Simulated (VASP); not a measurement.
Method: LDA (Ceperley-Alder, Perdew-Zunger), VASP's LDA PAW potentials (set 64) (plane waves; VASP).

VASP ran on this input.

POSCAR:
```
VI2
1
    3.9912810000     0.0000000000     0.0000000000
   -1.9956410000     3.4565510000     0.0000000000
    0.0000000000     0.0000000000     6.9029000000
V I
1 2
Direct
  0.0000000000   0.0000000000   0.0000000000
  0.6666670000   0.3333330000   0.7768400000
  0.3333330000   0.6666670000   0.2231600000
```

**INCAR**
```
LMAXMIX  =  4
SIGMA  =  0.02   # width (eV)
ISPIN  =  2   # spin-polarised
LWAVE  =  .False.
ISIF  =  2
LREAL  =  .False.   # projection in real space or not
ALGO  =  Normal   # blocked Davidson
SYSTEM  =  VI2
ENCUT  =  300   # plane-wave cut-off (eV)
EDIFF  =  1E-6
ISMEAR  =  -1
LCHARG  =  .False.
LASPH  =  .True.   # aspherical one-centre terms
NELM  =  100   # most electronic steps
LORBIT  =  11
PREC  =  Accurate
```

### KPOINTS
```
Automatic mesh
0
Gamma
6 6 3
0 0 0
```

POTCAR, in this order: V_sv I (LDA.64 set). Program: vasp_std. The INCAR's line for the spin-polarised start is left out here.

Output

File OUTCAR:
```
 ion  position               nearest neighbor table
   1  0.000  0.000  0.000-   2 2.77   3 2.77   2 2.77   3 2.77   2 2.77   3 2.77
   2  0.667  0.333  0.777-   1 2.77   1 2.77   1 2.77
   3  0.333  0.667  0.223-   1 2.77   1 2.77   1 2.77
  LATTYP: Found a hexagonal cell.
 ALAT       =     3.9912810000
 C/A-ratio  =     1.7294948664
 Subroutine PRICEL returns:
 Original cell was already a primitive cell.
 Subroutine GETGRP returns: Found 12 space group operations
The static configuration has the point symmetry D_3d.
The dynamic configuration has the point symmetry D_3d.
The overall configuration has the point symmetry D_3d.
 Subroutine INISYM returns: Found 12 space group operations
 Subroutine IBZKPT returns following result:
 Found     17 irreducible k-points:

 Following reciprocal coordinates:
            Coordinates               Weight
  0.000000  0.000000  0.000000      1.000000
  0.166667  0.000000  0.000000      6.000000
  0.333333 -0.000000  0.000000      6.000000
  0.500000  0.000000  0.000000      3.000000
  0.166667  0.166667  0.000000      6.000000
  0.333333  0.166667  0.000000     12.000000
  0.333333  0.333333  0.000000      2.000000
  0.000000  0.000000  0.333333      2.000000
  0.166667  0.000000  0.333333      6.000000
  0.000000  0.166667  0.333333      6.000000
  0.333333 -0.000000  0.333333      6.000000
  0.000000  0.333333  0.333333      6.000000
  0.500000  0.000000  0.333333      6.000000
  0.166667  0.166667  0.333333     12.000000
  0.333333  0.166667  0.333333     12.000000
 -0.166667  0.500000  0.333333     12.000000
  0.333333  0.333333  0.333333      4.000000
   k-points           NKPTS =     17   k-points in BZ     NKDIM =     17   number of bands    NBANDS=     18
   number of dos      NEDOS =    301   number of ions     NIONS =      3
   total plane-waves  NPLWV =  23040
   dimension x,y,z NGX =    24 NGY =   24 NGZ =   40
...
```

File OSZICAR:
```
       N       E                     dE             d eps       ncg     rms          rms(c)
DAV:   1     0.131596577103E+03    0.13160E+03   -0.96721E+03  1504   0.883E+02
DAV:   2    -0.810467311012E+01   -0.13970E+03   -0.13727E+03  1520   0.262E+02
DAV:   3    -0.149267851741E+02   -0.68221E+01   -0.67180E+01  1378   0.535E+01
DAV:   4    -0.151058529868E+02   -0.17907E+00   -0.17865E+00  1886   0.849E+00
DAV:   5    -0.151073183836E+02   -0.14654E-02   -0.14633E-02  1504   0.579E-01    0.112E+01
DAV:   6    -0.150383309898E+02    0.68987E-01   -0.67646E+00  1422   0.207E+01    0.681E+00
DAV:   7    -0.148724535560E+02    0.16588E+00   -0.15949E+00  1418   0.121E+01    0.356E+00
DAV:   8    -0.148889683097E+02   -0.16515E-01   -0.13577E-01  1482   0.216E+00    0.161E+00
DAV:   9    -0.148811267750E+02    0.78415E-02   -0.38759E-02  1514   0.177E+00    0.639E-01
DAV:  10    -0.148810305870E+02    0.96188E-04   -0.34977E-03  1562   0.379E-01    0.240E-01
DAV:  11    -0.148812431961E+02   -0.21261E-03   -0.26814E-04  1438   0.974E-02    0.702E-02
DAV:  12    -0.148812713610E+02   -0.28165E-04   -0.78983E-05  1518   0.630E-02    0.257E-02
DAV:  13    -0.148812746821E+02   -0.33212E-05   -0.53503E-06  1454   0.169E-02    0.990E-03
DAV:  14    -0.148812757186E+02   -0.10365E-05   -0.69580E-07   890   0.777E-03    0.472E-03
DAV:  15    -0.148812762255E+02   -0.50688E-06   -0.43131E-07   706   0.411E-03
   1 F= -.14881276E+02 E0= -.14881276E+02  d E =-.111663E-07  mag=     3.0001
```

OUTCAR:
```
------------------------ aborting loop because EDIFF is reached ----------------------------------------
  FORCE on cell =-STRESS in cart. coord.  units (eV):
  Direction    XX          YY          ZZ          XY          YZ          ZX
  --------------------------------------------------------------------------------------
  Total       -0.4864338     -0.4864339     -0.8025038      0.0000001      0.0000000      0.0000000
  in kB       -8.1836587     -8.1836599    -13.5011526      0.0000012      0.0000000      0.0000000
  external PRESSURE =      -9.9561570 kB  Pullay stress =       0.0000000 kB
  volume of cell :       95.23
      direct lattice vectors                 reciprocal lattice vectors
     3.991281000  0.000000000  0.000000000     0.250546128  0.144652900  0.000000000
    -1.995641000  3.456551000  0.000000000     0.000000000  0.289305727  0.000000000
     0.000000000  0.000000000  6.902900000     0.000000000  0.000000000  0.144866650
 POSITION                                       TOTAL-FORCE (eV/Angst)
 -----------------------------------------------------------------------------------
      0.00000      0.00000      0.00000         0.000000      0.000000      0.000000
      1.99564      1.15218      5.36245         0.000000     -0.000000      0.067130
     -0.00000      2.30437      1.54045        -0.000000      0.000000     -0.067130
 -----------------------------------------------------------------------------------
    total drift:                               -0.000000      0.000000      0.000000
  FREE ENERGIE OF THE ION-ELECTRON SYSTEM (eV)
  ---------------------------------------------------
  free  energy   TOTEN  =       -14.8812762255 eV

  energy  without entropy=      -14.8812762143  energy(sigma->0) =      -14.88127622

 total charge

# of ion       s       p       d       tot
------------------------------------------
    1        2.180   6.113   3.149  11.442
    2        1.508   2.797   0.032   4.338
    3        1.508   2.797   0.032   4.338
--------------------------------------------------
tot          5.196  11.707   3.214  20.117

 magnetization (x)

# of ion       s       p       d       tot
------------------------------------------
    1        0.031   0.019   2.531   2.581
    2       -0.002  -0.039   0.016  -0.024
    3       -0.002  -0.039   0.016  -0.024
--------------------------------------------------
tot          0.028  -0.059   2.563   2.532
```
(Selected blocks of OUTCAR.)

File OUTCAR:
```
 val. band max:        5.3559384224   @ k =   0.0000   0.3333   0.3333

 cond. band min:       5.9753527961   @ k =   0.5000   0.0000   0.3333


 Fermi energy:         5.6702748037

 spin component 1

 k-point     1 :       0.0000    0.0000    0.0000
  band No.  band energies     occupation
      1     -58.6568      1.00000
      2     -33.0199      1.00000
      3     -32.9723      1.00000
      4     -32.9722      1.00000
      5      -9.2787      1.00000
      6      -8.3384      1.00000
      7      -0.5290      1.00000
      8       1.6899      1.00000
      9       1.6899      1.00000
     10       3.2695      1.00000
     11       3.4063      1.00000
     12       3.4063      1.00000
     13       4.6377      1.00000
     14       4.6377      1.00000
     15       4.8691      1.00000
     16       6.7811      0.00000
     17       6.7811      0.00000
     18       8.1146      0.00000

 k-point     2 :       0.1667    0.0000    0.0000
  band No.  band energies     occupation
      1     -58.6567      1.00000
      2     -33.0191      1.00000
      3     -32.9754      1.00000
      4     -32.9729      1.00000
      5      -9.0915      1.00000
      6      -8.2715      1.00000
      7      -0.2778      1.00000
      8       1.1035      1.00000
      9       1.6984      1.00000
     10       2.0405      1.00000
     11       2.8924      1.00000
     12       3.2440      1.00000
     13       4.6375      1.00000
     14       4.9838      1.00000
     15       5.1243      1.00000
     16       6.3586      0.00000
     17       6.6657      0.00000
     18       9.1466      0.00000

 k-point     3 :       0.3333   -0.0000    0.0000
  band No.  band energies     occupation
      1     -58.6564      1.00000
      2     -33.0179      1.00000
      3     -32.9821      1.00000
      4     -32.9744      1.00000
      5      -8.6435      1.00000
      6      -8.1576      1.00000
      7      -0.1546      1.00000
...
```

At this cut-off the stress carries a Pulay error, which pulls relaxed volumes low. The run has a spin-polarised start. With one V atom per cell, the order is ferromagnetic by construction; VI2 is an antiferromagnet, whose order needs a larger cell. Unless said otherwise, spin-orbit coupling is left out, though it shifts the bands of the heavy elements here.

The structure comes from a computed database's VI2 entry (P-3m1); how it stands against other phases isn't given here. Its lattice was scaled by 0.98 for this run, which makes the volume 5.9 % smaller than the database cell's, and the cell was not relaxed at this level.
